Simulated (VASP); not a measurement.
All values below come from PBEsol GGA, VASP's PBE PAW potentials (set 64) (plane waves; VASP 6.6.1).

Gaps are without spin-orbit coupling.

Order these relaxed crystals by band gap, smallest first: BN, F-43m (216); GaS, P6_3/mmc (194); GaAs, P6_3mc (186); MgZnO2, R-3m (166).

GaAs, P6_3mc (186) (0.45 eV), GaS, P6_3/mmc (194) (1.75 eV), MgZnO2, R-3m (166) (2.55 eV), BN, F-43m (216) (4.28 eV)
